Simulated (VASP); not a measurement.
Input:

```
ZrO2
1.0
    0.00000     2.51619     2.51619
    2.51619     0.00000     2.51619
    2.51619     2.51619     0.00000
Zr O
1 2
Direct
  0.00000   0.00000   0.00000
  0.25000   0.25000   0.25000
  0.75000   0.75000   0.75000
```

All values below come from LDA (Ceperley-Alder, Perdew-Zunger), VASP's LDA PAW potentials (set 64) (plane waves; VASP). Settings: 600 eV cut-off, 10×10×10 Γ-centred mesh, Gaussian smearing of 0.050 eV, potentials Zr_sv O.

Each row applies one change to this cell, which was relaxed at other settings and keeps the small stress of the first row; at a fixed cut-off the stress holds a Pulay part, so it need not integrate to ΔE exactly. Stress is in GPa, positive when the cell is compressed; gaps are those on the k-mesh, and 0.00 means metallic.

```csv
change,ΔE (meV/atom),σxx,σyy,σzz,"largest shear component, with its sign (GPa)",largest force (eV/Å),gap (eV)
none,0.0,-0.42,-0.42,-0.42,0.00,0.000,3.32
biaxial strain of +0.5 % in the xy plane,1.0,-3.79,-3.79,-1.55,0.00,0.000,3.23
biaxial strain of -0.5 % in the xy plane,1.2,3.11,3.11,0.80,0.00,0.000,3.30
biaxial strain of +1.0 % in the xy plane,4.3,-7.02,-7.02,-2.60,0.00,0.000,3.15
biaxial strain of -1.0 % in the xy plane,4.8,6.80,6.80,2.09,0.00,0.000,3.28
biaxial strain of -1.5 % in the xy plane,10.9,10.66,10.66,3.48,0.00,0.000,3.25
biaxial strain of -2.0 % in the xy plane,19.5,14.69,14.69,4.96,0.00,0.000,3.22
biaxial strain of -2.5 % in the xy plane,30.8,18.89,18.89,6.54,0.00,0.000,3.18
```

Failed runs are left out, and for metals the shear rows, which the mesh's noise covers.

The compound is ZrO2 in the fluorite structure, the high-temperature cubic form, which is unstable at 0 K; the monoclinic form is the stable one.
